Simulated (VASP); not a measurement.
# LaSi2Ru2 (I4/mmm) in VASP: single point with r2SCAN

Aim: the single point of LaSi2Ru2 with r2SCAN.

Everything below comes from runs of VASP 6.6.1. Logs are shortened: lines on timing, memory, paths and dates and some standing lists are left out, and cuts for length are marked.

## 1. The cell of the first run

It takes space group I4/mmm (No. 139, tetragonal). The conventional cell has a = 4.238 Å, b = 4.238 Å, c = 9.780 Å, α = 90.00°, β = 90.00°, γ = 90.00°. Within 3.1 Å of Si (site symmetry 4mm) lie 4 Ru at 2.38 Å and 1 Si at 2.74 Å. Within 3.1 Å of Ru (site symmetry -4m2) lie 4 Si at 2.38 Å and 4 Ru at 3.00 Å. La (site symmetry 4/mmm) has 8 Ru at 3.24 Å and 10 Si at 3.29 to 3.52 Å and 4 La at 4.24 Å within 4.3 Å.

## 2. Single point, r2SCAN

Input file POSCAR:

```
LaSi2Ru2
1.0
    0.0000000000      4.2378620000      0.0000000000
    4.2378620000      0.0000000000      0.0000000000
    2.1189310000      2.1189310000     -4.8901160000
Si Ru La
2 2 1
Direct
    0.3601181834      0.3601181834      0.2797636332
    0.6398818166      0.6398818166      0.7202363668
    0.7500000000      0.2500000000      0.5000000000
    0.2500000000      0.7500000000      0.5000000000
    0.0000000000      0.0000000000      0.0000000000
```

Input file INCAR.step1:

```
PREC = Accurate
ENCUT = 520
ISMEAR = 1
SIGMA = 0.0323
LREAL = F
LASPH = T
NELM = 80
NBANDS = 32
GGA = PE
ALGO = Normal
EDIFF = 1E-4
LWAVE = T
LCHARG = F
```

Input file INCAR.step2:

```
PREC = Accurate
ENCUT = 520
EDIFF = 1E-6
ISMEAR = 1
SIGMA = 0.0323
LREAL = F
LASPH = T
NELM = 80
ALGO = Normal
ISIF = 2
LWAVE = F
LCHARG = F
METAGGA = R2SCAN
LMIXTAU = T
NBANDS = 32
ISTART = 1
```

Input file KPOINTS:

```
Automatic mesh
0
Gamma
  6 6 6
```

Potentials or basis: VASP PAW PBE potentials, release 64 (Si, Ru_pv, La).

The run is started by

```bash
$ cat potpaw_PBE.64/Si/POTCAR potpaw_PBE.64/Ru_pv/POTCAR potpaw_PBE.64/La/POTCAR > POTCAR
$ cp INCAR.step1 INCAR
$ mpirun -np 1 vasp_std > vasp.out
$ cp INCAR.step2 INCAR
$ mpirun -np 1 vasp_std > vasp.out
```

OUTCAR:

```text
PREC = Accurate
   ENCUT = 520
   EDIFF = 1E-6
   ISMEAR = 1
   LREAL = F
   LASPH = T
   NELM = 80
   ISIF = 2
   METAGGA = R2SCAN
   ISTART = 1

 ion  position               nearest neighbor table
   1  0.360  0.360  0.280-   4 2.38   3 2.38   3 2.38   4 2.38   2 2.74   5 3.29   5 3.29   5 3.29
                             5 3.29
   2  0.640  0.640  0.720-   4 2.38   3 2.38   3 2.38   4 2.38   1 2.74   5 3.29   5 3.29   5 3.29
                             5 3.29
   3  0.750  0.250  0.500-   1 2.38   2 2.38   2 2.38   1 2.38   4 3.00   4 3.00   4 3.00   4 3.00
                             5 3.24   5 3.24   5 3.24   5 3.24
   4  0.250  0.750  0.500-   1 2.38   2 2.38   2 2.38   1 2.38   3 3.00   3 3.00   3 3.00   3 3.00
                             5 3.24   5 3.24   5 3.24   5 3.24
   5  0.000  0.000  0.000-   3 3.24   4 3.24   3 3.24   4 3.24   3 3.24   4 3.24   3 3.24   4 3.24
                             1 3.29   2 3.29   1 3.29   2 3.29   1 3.29   2 3.29   2 3.29   1 3.29

  LATTYP: Found a body centered tetragonal cell.
 ALAT       =     4.2378620000
 C/A-ratio  =     2.3078221990

  Lattice vectors:

 A1 = (  -2.1189310000,   2.1189310000,   4.8901160000)
 A2 = (   2.1189310000,  -2.1189310000,   4.8901160000)
 A3 = (   2.1189310000,   2.1189310000,  -4.8901160000)

Analysis of symmetry for initial positions (statically):
=====================================================================
 Subroutine PRICEL returns:
 Original cell was already a primitive cell.

 Routine SETGRP: Setting up the symmetry group for a
 body centered tetragonal supercell.

 Subroutine GETGRP returns: Found 16 space group operations
 (whereof 16 operations were pure point group operations)
 out of a pool of 16 trial point group operations.

The static configuration has the point symmetry D_4h.

Analysis of symmetry for dynamics (positions and initial velocities):
=====================================================================
 Subroutine PRICEL returns:
 Original cell was already a primitive cell.

 Routine SETGRP: Setting up the symmetry group for a
 body centered tetragonal supercell.

 Subroutine GETGRP returns: Found 16 space group operations
 (whereof 16 operations were pure point group operations)
 out of a pool of 16 trial point group operations.

The dynamic configuration has the point symmetry D_4h.

 Subroutine INISYM returns: Found 16 space group operations
 (whereof 16 operations are pure point group operations),
 and found     1 'primitive' translations

----------------------------------------------------------------------------------------

                                     Primitive cell

  volume of cell :      87.8239

  direct lattice vectors                    reciprocal lattice vectors
     0.000000000  4.237862000  0.000000000     0.000000000  0.235968042  0.102247063
     4.237862000  0.000000000  0.000000000     0.235968042  0.000000000  0.102247063
     2.118931000  2.118931000 -4.890116000     0.000000000  0.000000000 -0.204494127

  length of vectors
     4.237862000  4.237862000  5.735239460     0.257167998  0.257167998  0.204494127

  position of ions in fractional coordinates (direct lattice)
     0.360118183  0.360118183  0.279763633
     0.639881817  0.639881817  0.720236367
     0.750000000  0.250000000  0.500000000
     0.250000000  0.750000000  0.500000000
     0.000000000  0.000000000  0.000000000

  ion indices of the primitive-cell ions
   primitive index   ion index
                 1           1
                 2           2
                 3           3
                 4           4
                 5           5

----------------------------------------------------------------------------------------

 KPOINTS: Automatic mesh

Automatic generation of k-mesh.
 Grid dimensions read from file:
 generate k-points for:    6    6    6

 Generating k-lattice:

  Cartesian coordinates                     Fractional coordinates (reciprocal lattice)
     0.000000000  0.039328007  0.017041177     0.166666667  0.000000000  0.000000000
     0.039328007  0.000000000  0.017041177     0.000000000  0.166666667  0.000000000
     0.000000000  0.000000000 -0.034082354     0.000000000  0.000000000  0.166666667

  Length of vectors
     0.042861333  0.042861333  0.034082354

  Shift w.r.t. Gamma in fractional coordinates (k-lattice)
     0.000000000  0.000000000  0.000000000

 Subroutine IBZKPT returns following result:
 ===========================================

 Found     30 irreducible k-points:

 Following reciprocal coordinates:
            Coordinates               Weight
  0.000000  0.000000  0.000000      1.000000
  0.166667  0.000000 -0.000000      8.000000
  0.333333  0.000000  0.000000      8.000000
  0.500000  0.000000  0.000000      4.000000
  0.166667  0.166667 -0.000000      8.000000
  0.333333  0.166667  0.000000     16.000000
[... 16 lines left out ...]
 -0.333333 -0.333333  0.166667      4.000000
 -0.166667 -0.333333  0.166667     16.000000
 [... further k-points ...]
   k-points           NKPTS =     30   k-points in BZ     NKDIM =     30   number of bands    NBANDS=     32
   number of dos      NEDOS =    301   number of ions     NIONS =      5
   total plane-waves  NPLWV =  49152
   dimension x,y,z NGX =    32 NGY =   32 NGZ =   48
   dimension x,y,z NGXF=    64 NGYF=   64 NGZF=   96
   ions per type =               2   2   1
   NGX,Y,Z   is equivalent  to a cutoff of  12.55, 12.55, 13.91 a.u.
   NGXF,Y,Z  is equivalent  to a cutoff of  25.11, 25.11, 27.83 a.u.
 SYSTEM =  unknown system
   PREC   = accura    normal or accurate (medium, high low for compatibility)
   ISTART =      1    job   : 0-new  1-cont  2-samecut
   ICHARG =      0    charge: 1-file 2-atom 10-const
   ISPIN  =      1    spin polarized calculation?
   LNONCOLLINEAR =      F non collinear calculations
   LSORBIT =      F    spin-orbit coupling
   LASPH  =      T    aspherical Exc in radial PAW
   ENCUT  =  520.0 eV  38.22 Ry    6.18 a.u.   7.88  7.88 10.66*2*pi/ulx,y,z
   NELM   =     80;   NELMIN=  2; NELMDL=  0     # of ELM steps
   EDIFF  = 0.1E-05   stopping-criterion for ELM
   LREAL  =      F    real-space projection
[... 7 lines left out ...]
   TEBEG  =    0.0;   TEEND  =   0.0 temperature during run
   PSTRESS=    0.0 pullay stress
   NELECT =      47.0000    total number of electrons
   NUPDOWN=      -1.0000    fix difference up-down
   EMIN   =  10.00;   EMAX   =-10.00  energy-range for DOS
   EFERMI =   0.00;   METHOD = LEGACY
   ISMEAR =     1;   SIGMA  =   0.03  broadening in eV -4-tet -1-fermi 0-gaus
   EFERMI_NEDOS =   21; number of points for ismear=-14 and -15
   IALGO  =     38    algorithm
   IMIX   =      4    mixing-type and parameters
     AMIX     =   0.40;   BMIX     =  1.00
     AMIX_MAG =   1.60;   BMIX_MAG =  1.00
  volume/ion in A,a.u.               =      17.56       118.53
  Fermi-wavevector in a.u.,A,eV,Ry     =   1.329137  2.511705 24.036134  1.766606
  Thomas-Fermi vector in A             =   2.458322
   LORBIT       =      0    0 simple, 1 ext, 2 COOP (PROOUT), +10 PAW based schemes
   METAGGA = R2SCAN    functional components
   LHFCALC =     F    Hartree Fock is set to
   AEXX    =    0.0000 exact exchange contribution
   IVDW    =     0    specifies the selected vdW correction
   LEPSILON=     F    determine dielectric tensor
   LRPA    =     F    only Hartree local field effects (RPA)
 non-spin polarized calculation
 Methfessel and Paxton  Order N= 1 SIGMA  =   0.03
  energy-cutoff  :      520.00
  volume of cell :       87.82
 maximum number of plane-waves:      2384
   NGX = 15   NGY = 15   NGZ = 21

 number of electron      47.0000006 magnetization

 Free energy of the ion-electron system (eV)
  ---------------------------------------------------
  ext. energy  EPLUGINS =         0.00000000
  ---------------------------------------------------
  free energy    TOTEN  =      -102.87258305 eV

  energy without entropy =     -102.87176559  energy(sigma->0) =     -102.87231056

 E-fermi :  10.1651     XC(G=0): -12.4662

 val. band max:       10.1631069668   @ k =   0.3333   0.0000   0.1667
 cond. band min:      10.1656810553   @ k =   0.3333   0.1667   0.0000
 fundamental gap:      0.0025740885
 Fermi energy:        10.1650771123

 k-point     1 :       0.0000    0.0000    0.0000
  band No.  band energies     occupation
      1     -33.5854      2.00000
      2     -33.5854      2.00000
      3     -33.3861      2.00000
      4     -33.3861      2.00000
      5     -33.3025      2.00000
      6     -33.2537      2.00000
[... 24 lines left out ...]
     31      13.3564      0.00000
     32      13.3948      0.00000

 k-point     2 :       0.1667    0.0000   -0.0000
  band No.  band energies     occupation
      1     -33.5735      2.00000
      2     -33.5722      2.00000
      3     -33.4010      2.00000
      4     -33.3996      2.00000
      5     -33.2992      2.00000
      6     -33.2569      2.00000
[... 24 lines left out ...]
     31      13.3680      0.00000
     32      13.3790      0.00000

 k-point     3 :       0.3333    0.0000    0.0000
  band No.  band energies     occupation
      1     -33.5401      2.00000
      2     -33.5360      2.00000
      3     -33.4406      2.00000
      4     -33.4363      2.00000
      5     -33.2900      2.00000
      6     -33.2655      2.00000
[... 24 lines left out ...]
     31      13.3117      0.00000
     32      13.3602      0.00000

 k-point     4 :       0.5000    0.0000    0.0000
  band No.  band energies     occupation
      1     -33.4919      2.00000
      2     -33.4918      2.00000
      3     -33.4863      2.00000
      4     -33.4863      2.00000
      5     -33.2778      2.00000
      6     -33.2776      2.00000
[... 654 lines left out ...]
     31      13.2768      0.00000
     32      13.2840      0.00000

 k-point    23 :      -0.3333   -0.3333    0.1667
  band No.  band energies     occupation
      1     -33.6087      2.00000
      2     -33.5592      2.00000
      3     -33.4207      2.00000
      4     -33.3703      2.00000
      5     -33.2839      2.00000
      6     -33.2708      2.00000
[... 24 lines left out ...]
     31      13.1222      0.00000
     32      13.2290      0.00000

 k-point    24 :      -0.1667   -0.3333    0.1667
  band No.  band energies     occupation
      1     -33.5861      2.00000
      2     -33.5003      2.00000
      3     -33.4778      2.00000
      4     -33.3908      2.00000
      5     -33.2889      2.00000
      6     -33.2667      2.00000
[... 24 lines left out ...]
     31      13.2047      0.00000
     32      13.2883      0.00000

 [... further k-points ...]
[... 5 lines left out ...]
  --------------------------------------------------------------------------------------
  -------------------------------------------------------------------------------------
  Total        0.4796074      0.4796074      1.9248930      0.0000000      0.0000000     -0.0000000
  in kB        8.7495094      8.7495094     35.1159470      0.0000000      0.0000000     -0.0000000
  external PRESSURE =      17.5383219 kB  Pullay stress =       0.0000000 kB

 VOLUME and BASIS-vectors are now :
 -----------------------------------------------------------------------------
  energy-cutoff  :      520.00
  volume of cell :       87.82
      direct lattice vectors                 reciprocal lattice vectors
     0.000000000  4.237862000  0.000000000     0.000000000  0.235968042  0.102247063
     4.237862000  0.000000000  0.000000000     0.235968042  0.000000000  0.102247063
     2.118931000  2.118931000 -4.890116000     0.000000000  0.000000000 -0.204494127

 POSITION                                       TOTAL-FORCE (eV/Angst)
 -----------------------------------------------------------------------------------
      2.11893      2.11893     -1.36808        -0.000000     -0.000000      0.042649
      4.23786      4.23786     -3.52204         0.000000      0.000000     -0.042649
      2.11893      4.23786     -2.44506         0.000000      0.000000      0.000000
      4.23786      2.11893     -2.44506        -0.000000     -0.000000     -0.000000
      0.00000      0.00000      0.00000        -0.000000     -0.000000      0.000000
 -----------------------------------------------------------------------------------
    total drift:                                0.000000     -0.000000      0.000000

  FREE ENERGIE OF THE ION-ELECTRON SYSTEM (eV)
  ---------------------------------------------------
  free  energy   TOTEN  =      -102.8725830476 eV

  energy  without entropy=     -102.8717655930  energy(sigma->0) =     -102.87231056
```

It took 4.7 min on 1 thread of Intel Xeon 8481C, shared host; peak memory 0.29 GiB.

What came out:

```yaml
Free_energy: -102.8726 eV
Pressure: 1.8 GPa
Largest_force: 0.043 eV/Å
Band_gap_on_the_k_mesh: zero (an odd number of electrons rules out a gap without spin polarisation)
```

Forces on the atoms (eV/Å):
```
Si   0.000  0.000  0.043
Si   0.000  0.000 -0.043
Ru   0.000  0.000  0.000
Ru   0.000  0.000  0.000
La   0.000  0.000  0.000
```

Caveat: the PAW data sets were made with another functional, which shifts forces and pressure a little; spin-orbit coupling is left out, which moves the levels of the heavy elements.
